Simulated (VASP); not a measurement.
Level of theory: PBE GGA, VASP's PBE PAW potentials (set 64) (plane waves; VASP).

Input for VASP

### INCAR
```
ALGO = Fast
EDIFF = 1E-5
ENCUT = 400
GGA = PE
IBRION = 0
ISIF = 2
ISMEAR = -1
ISYM = 0
LCHARG = F
LREAL = Auto
LWAVE = F
MDALGO = 2
NELM = 100
NELMIN = 4
NSW = 50
POTIM = 1.5
PREC = Normal
RANDOM_SEED = 328432 0 0
SIGMA = 0.0259
SMASS = -3
SYSTEM = C
TEBEG = 300
TEEND = 300
```

File KPOINTS:
```
K-points
0
G
  1 1 1
0 0 0
```

POSCAR:
```
C
1.0
  0.0000000000   3.5670000000   3.5670000000
  3.5670000000   0.0000000000   3.5670000000
  3.5670000000   3.5670000000   0.0000000000
C
16
Cartesian
  0.0000000000   0.0000000000   0.0000000000
  1.7835000000   1.7835000000   0.0000000000
  1.7835000000   0.0000000000   1.7835000000
  3.5670000000   1.7835000000   1.7835000000
  0.0000000000   1.7835000000   1.7835000000
  1.7835000000   3.5670000000   1.7835000000
  1.7835000000   1.7835000000   3.5670000000
  3.5670000000   3.5670000000   3.5670000000
  0.8917500000   0.8917500000   0.8917500000
  2.6752500000   2.6752500000   0.8917500000
  2.6752500000   0.8917500000   2.6752500000
  4.4587500000   2.6752500000   2.6752500000
  0.8917500000   2.6752500000   2.6752500000
  2.6752500000   4.4587500000   2.6752500000
  2.6752500000   2.6752500000   4.4587500000
  4.4587500000   4.4587500000   4.4587500000
```

POTCAR, in this order: C (PBE.64 set). Program: vasp_gam.

The run wrote:

**OSZICAR**
```
...
       N       E                     dE             d eps       ncg     rms          rms(c)
DAV:   1    -0.119595938907E+03    0.98810E-02   -0.64170E-03   108   0.198E+00    0.760E-02
RMM:   2    -0.119596495292E+03   -0.55639E-03   -0.56270E-03    82   0.438E-01    0.394E-02
RMM:   3    -0.119596522763E+03   -0.27470E-04   -0.34314E-04    84   0.101E-01    0.339E-02
RMM:   4    -0.119596520385E+03    0.23775E-05   -0.50353E-05    66   0.328E-02
     36 T=   187. E= -.11923331E+03 F= -.11959652E+03 E0= -.11959652E+03  EK= 0.36321E+00 SP= 0.00E+00 SK= 0.00E+00
       N       E                     dE             d eps       ncg     rms          rms(c)
DAV:   1    -0.119546955624E+03    0.49567E-01   -0.80542E-03   106   0.190E+00    0.761E-02
RMM:   2    -0.119547542432E+03   -0.58681E-03   -0.59364E-03    82   0.449E-01    0.380E-02
RMM:   3    -0.119547574006E+03   -0.31574E-04   -0.36377E-04    85   0.104E-01    0.320E-02
RMM:   4    -0.119547573883E+03    0.12285E-06   -0.62082E-05    71   0.339E-02
     37 T=   163. E= -.11923146E+03 F= -.11954757E+03 E0= -.11954757E+03  EK= 0.31612E+00 SP= 0.00E+00 SK= 0.00E+00
       N       E                     dE             d eps       ncg     rms          rms(c)
DAV:   1    -0.119488506421E+03    0.59068E-01   -0.74880E-03    84   0.172E+00    0.715E-02
RMM:   2    -0.119489015130E+03   -0.50871E-03   -0.51345E-03    82   0.419E-01    0.349E-02
RMM:   3    -0.119489041990E+03   -0.26860E-04   -0.30284E-04    84   0.992E-02    0.300E-02
RMM:   4    -0.119489043290E+03   -0.12997E-05   -0.67191E-05    69   0.337E-02
     38 T=   134. E= -.11922933E+03 F= -.11948904E+03 E0= -.11948904E+03  EK= 0.25971E+00 SP= 0.00E+00 SK= 0.00E+00
       N       E                     dE             d eps       ncg     rms          rms(c)
DAV:   1    -0.119454546599E+03    0.34495E-01   -0.50567E-03    98   0.152E+00    0.611E-02
RMM:   2    -0.119454901046E+03   -0.35445E-03   -0.36010E-03    82   0.351E-01    0.309E-02
RMM:   3    -0.119454922240E+03   -0.21194E-04   -0.24091E-04    85   0.860E-02    0.270E-02
RMM:   4    -0.119454923059E+03   -0.81872E-06   -0.43368E-05    66   0.299E-02
     39 T=   117. E= -.11922855E+03 F= -.11945492E+03 E0= -.11945492E+03  EK= 0.22637E+00 SP= 0.00E+00 SK= 0.00E+00
       N       E                     dE             d eps       ncg     rms          rms(c)
DAV:   1    -0.119457835527E+03   -0.29133E-02   -0.23498E-03   100   0.152E+00    0.582E-02
RMM:   2    -0.119458086772E+03   -0.25125E-03   -0.25901E-03    82   0.301E-01    0.224E-02
RMM:   3    -0.119458102916E+03   -0.16144E-04   -0.18646E-04    83   0.727E-02    0.192E-02
RMM:   4    -0.119458104310E+03   -0.13938E-05   -0.33023E-05    60   0.257E-02
     40 T=   118. E= -.11922973E+03 F= -.11945810E+03 E0= -.11945810E+03  EK= 0.22837E+00 SP= 0.00E+00 SK= 0.00E+00
       N       E                     dE             d eps       ncg     rms          rms(c)
DAV:   1    -0.119481385912E+03   -0.23283E-01   -0.11989E-03   116   0.166E+00    0.528E-02
RMM:   2    -0.119481596441E+03   -0.21053E-03   -0.21623E-03    82   0.278E-01    0.233E-02
RMM:   3    -0.119481610071E+03   -0.13630E-04   -0.16147E-04    81   0.659E-02    0.203E-02
RMM:   4    -0.119481611174E+03   -0.11027E-05   -0.28237E-05    56   0.238E-02
     41 T=   129. E= -.11923186E+03 F= -.11948161E+03 E0= -.11948161E+03  EK= 0.24975E+00 SP= 0.00E+00 SK= 0.00E+00
       N       E                     dE             d eps       ncg     rms          rms(c)
DAV:   1    -0.119493294410E+03   -0.11684E-01   -0.99364E-04    90   0.179E+00    0.570E-02
RMM:   2    -0.119493518605E+03   -0.22420E-03   -0.23099E-03    82   0.286E-01    0.255E-02
RMM:   3    -0.119493529651E+03   -0.11046E-04   -0.13906E-04    77   0.653E-02    0.213E-02
RMM:   4    -0.119493531812E+03   -0.21605E-05   -0.39233E-05    61   0.241E-02
     42 T=   134. E= -.11923329E+03 F= -.11949353E+03 E0= -.11949353E+03  EK= 0.26024E+00 SP= 0.00E+00 SK= 0.00E+00
       N       E                     dE             d eps       ncg     rms          rms(c)
DAV:   1    -0.119472317443E+03    0.21212E-01   -0.11240E-03   108   0.182E+00    0.531E-02
RMM:   2    -0.119472568500E+03   -0.25106E-03   -0.25600E-03    82   0.296E-01    0.283E-02
RMM:   3    -0.119472577962E+03   -0.94624E-05   -0.13115E-04    77   0.667E-02    0.241E-02
RMM:   4    -0.119472578473E+03   -0.51095E-06   -0.32347E-05    59   0.230E-02
     43 T=   124. E= -.11923286E+03 F= -.11947258E+03 E0= -.11947258E+03  EK= 0.23972E+00 SP= 0.00E+00 SK= 0.00E+00
       N       E                     dE             d eps       ncg     rms          rms(c)
DAV:   1    -0.119424895019E+03    0.47683E-01   -0.13107E-03   108   0.169E+00    0.537E-02
RMM:   2    -0.119425133324E+03   -0.23831E-03   -0.24479E-03    82   0.288E-01    0.257E-02
RMM:   3    -0.119425143607E+03   -0.10282E-04   -0.13658E-04    78   0.654E-02    0.215E-02
RMM:   4    -0.119425143919E+03   -0.31247E-06   -0.28260E-05    58   0.220E-02
     44 T=   100. E= -.11923086E+03 F= -.11942514E+03 E0= -.11942514E+03  EK= 0.19428E+00 SP= 0.00E+00 SK= 0.00E+00
       N       E                     dE             d eps       ncg     rms          rms(c)
DAV:   1    -0.119381250400E+03    0.43893E-01   -0.12435E-03    92   0.147E+00    0.530E-02
RMM:   2    -0.119381449721E+03   -0.19932E-03   -0.20732E-03    82   0.270E-01    0.223E-02
RMM:   3    -0.119381460943E+03   -0.11222E-04   -0.13948E-04    79   0.635E-02    0.194E-02
RMM:   4    -0.119381461266E+03   -0.32312E-06   -0.24722E-05    54   0.220E-02
     45 T=    79. E= -.11922867E+03 F= -.11938146E+03 E0= -.11938146E+03  EK= 0.15279E+00 SP= 0.00E+00 SK= 0.00E+00
       N       E                     dE             d eps       ncg     rms          rms(c)
DAV:   1    -0.119374784036E+03    0.66769E-02   -0.92494E-04   106   0.128E+00    0.429E-02
RMM:   2    -0.119374927510E+03   -0.14347E-03   -0.14999E-03    82   0.232E-01    0.187E-02
RMM:   3    -0.119374937608E+03   -0.10098E-04   -0.12147E-04    80   0.585E-02    0.170E-02
RMM:   4    -0.119374938199E+03   -0.59075E-06   -0.24370E-05    54   0.220E-02
     46 T=    76. E= -.11922775E+03 F= -.11937494E+03 E0= -.11937494E+03  EK= 0.14718E+00 SP= 0.00E+00 SK= 0.00E+00
       N       E                     dE             d eps       ncg     rms          rms(c)
DAV:   1    -0.119419606041E+03   -0.44668E-01   -0.81126E-04   100   0.126E+00    0.394E-02
RMM:   2    -0.119419734912E+03   -0.12887E-03   -0.13360E-03    82   0.217E-01    0.178E-02
RMM:   3    -0.119419744674E+03   -0.97622E-05   -0.11607E-04    80   0.555E-02    0.161E-02
RMM:   4    -0.119419744938E+03   -0.26432E-06   -0.18895E-05    51   0.207E-02
     47 T=    99. E= -.11922874E+03 F= -.11941974E+03 E0= -.11941974E+03  EK= 0.19101E+00 SP= 0.00E+00 SK= 0.00E+00
       N       E                     dE             d eps       ncg     rms          rms(c)
DAV:   1    -0.119500884165E+03   -0.81139E-01   -0.16380E-03    92   0.145E+00    0.511E-02
RMM:   2    -0.119501095527E+03   -0.21136E-03   -0.21874E-03    82   0.275E-01    0.260E-02
RMM:   3    -0.119501110217E+03   -0.14690E-04   -0.17446E-04    82   0.672E-02    0.230E-02
RMM:   4    -0.119501109720E+03    0.49673E-06   -0.25642E-05    54   0.241E-02
     48 T=   139. E= -.11923107E+03 F= -.11950111E+03 E0= -.11950111E+03  EK= 0.27004E+00 SP= 0.00E+00 SK= 0.00E+00
       N       E                     dE             d eps       ncg     rms          rms(c)
DAV:   1    -0.119583086670E+03   -0.81976E-01   -0.30317E-03    90   0.178E+00    0.709E-02
RMM:   2    -0.119583452339E+03   -0.36567E-03   -0.38064E-03    82   0.363E-01    0.334E-02
RMM:   3    -0.119583476139E+03   -0.23800E-04   -0.27546E-04    85   0.861E-02    0.293E-02
RMM:   4    -0.119583475856E+03    0.28338E-06   -0.41387E-05    65   0.297E-02
     49 T=   180. E= -.11923353E+03 F= -.11958348E+03 E0= -.11958348E+03  EK= 0.34995E+00 SP= 0.00E+00 SK= 0.00E+00
       N       E                     dE             d eps       ncg     rms          rms(c)
DAV:   1    -0.119629469138E+03   -0.45993E-01   -0.42848E-03   108   0.202E+00    0.787E-02
RMM:   2    -0.119629978876E+03   -0.50974E-03   -0.52078E-03    82   0.423E-01    0.390E-02
RMM:   3    -0.119630007503E+03   -0.28627E-04   -0.33739E-04    85   0.978E-02    0.340E-02
RMM:   4    -0.119630007381E+03    0.12292E-06   -0.55551E-05    68   0.325E-02
     50 T=   204. E= -.11923472E+03 F= -.11963001E+03 E0= -.11963001E+03  EK= 0.39528E+00 SP= 0.00E+00 SK= 0.00E+00
```

File OUTCAR:
```
------------------------ aborting loop because EDIFF is reached ----------------------------------------
  FORCE on cell =-STRESS in cart. coord.  units (eV):
  Direction    XX          YY          ZZ          XY          YZ          ZX
  --------------------------------------------------------------------------------------
  Total       15.6175660     15.6101047     15.6210906     -0.0344563     -0.2683177     -0.3493496
  in kB      275.6668921    275.5351906    275.7291050     -0.6081916     -4.7360975     -6.1663981
  external PRESSURE =     275.6437293 kB  Pullay stress =       0.0000000 kB
  kinetic pressure (ideal gas correction) =      4.58 kB
  total pressure  =    280.22 kB
  Total+kin.   279.868     280.316     280.477       1.424      -5.034      -4.644
  volume of cell :       90.77
      direct lattice vectors                 reciprocal lattice vectors
     0.000000000  3.567000000  3.567000000    -0.140173816  0.140173816  0.140173816
     3.567000000  0.000000000  3.567000000     0.140173816 -0.140173816  0.140173816
     3.567000000  3.567000000  0.000000000     0.140173816  0.140173816 -0.140173816
 POSITION                                       TOTAL-FORCE (eV/Angst)
 -----------------------------------------------------------------------------------
      0.02163      3.56572      3.57704        -0.514651      0.730009      0.135541
      5.31954      1.78691      3.59032         1.198152      0.677626     -0.554154
      5.33922      7.08693      5.36416         0.623256      0.632803      0.246230
      3.55637      5.32389      5.32567        -0.271492      0.583809     -0.108108
      0.03650      1.79574      1.79955        -0.673947     -0.037606      0.316524
      5.33557      3.59479      5.34046         0.515933      0.073491     -0.110562
      1.80648      1.79497      3.55747         0.054866     -0.937644      0.135892
      3.54064      3.57277      3.54758         0.510118     -0.168043     -0.004519
      0.90711      0.89229      0.91979        -0.135933     -0.681696     -0.010163
      2.67247      2.71421      0.87192        -0.430547     -1.492349      1.209037
      2.68162      0.85760      2.67512        -0.096833      0.529949     -0.501415
      4.42525      2.65024      2.68633        -0.100792     -0.267357     -0.648267
      0.90370      2.68954      2.70483         0.697088      0.102698     -1.162197
      2.67194      4.49101      2.67638        -0.756339     -0.369568     -0.239379
      2.70297      2.66643      4.46292        -0.739645      0.147798      0.088482
      4.44999      4.45497      4.40544         0.126695      0.476875      1.212460
 -----------------------------------------------------------------------------------
    total drift:                                0.005928      0.000795      0.005403
  FREE ENERGIE OF THE ION-ELECTRON SYSTEM (eV)
  ---------------------------------------------------
  free  energy   TOTEN  =      -119.6300073806 eV

  energy  without entropy=     -119.6300073806  energy(sigma->0) =     -119.63000738
  ENERGY OF THE ELECTRON-ION-THERMOSTAT SYSTEM (eV)
  ---------------------------------------------------
% ion-electron   TOTEN  =      -119.630007  see above
  kinetic energy EKIN   =         0.395282
  kin. lattice  EKIN_LAT=         0.000000  (temperature  203.87 K)
  nose potential ES     =         0.000000
  nose kinetic   EPS    =         0.000000
  ---------------------------------------------------
  total energy   ETOTAL =      -119.234725 eV
```
(Selected blocks of OUTCAR.)

### CONTCAR
```
C
   1.00000000000000
     0.0000000000000000    3.5670000000000002    3.5670000000000002
     3.5670000000000002    0.0000000000000000    3.5670000000000002
     3.5670000000000002    3.5670000000000002    0.0000000000000000
  C
    16
Direct
    -0.0018039769562299    0.0046200661222121    0.0014444517435944
     0.0080870205790460   -0.0015486184454732    0.4928686655781325
    -0.0031015285046254    0.5069320163083608   -0.0100945462448878
    -0.0057205274476975    0.4987592027996213    0.4982594156225333
     0.4988490239377425    0.0056504970791330    0.0045810779066223
     0.5045814498635187   -0.0073953067286375    0.5032085801577812
     0.4970511992345665    0.5002783516915764    0.0061647939138714
     0.5017822995431602    0.4927743018369224    0.4998365577178203
     0.1268528683481879    0.1310072111583372    0.1232985894154602
     0.1280715095438373    0.1163701102857093    0.6328515672589718
     0.1193014590562887    0.6306611274473775    0.1211243467669562
     0.1277433741049143    0.6253639956522353    0.6152446518064235
     0.6294748816017736    0.1288189863453289    0.1245324237853261
     0.6301433293968050    0.1201725123611092    0.6288994705295473
     0.6204621846050894    0.6307058252648802    0.1270645772294904
     0.6182254330936224    0.6168297208213074    0.6307153768123566
```

The 16-atom cell is far too small for the Γ point alone. The pressure of about 276 kB is mostly an artefact of this sampling, not a property of diamond at this lattice constant, and the energies and forces are not converged with k-points either. At this cut-off the stress also carries a smaller Pulay error, which pulls relaxed volumes low.

With SMASS = -3 no thermostat acts: the total energy is conserved, and the temperature isn't held at 300 K.

The cell is a supercell, built from C (diamond). Its lattice is the typed one, not relaxed at this level.
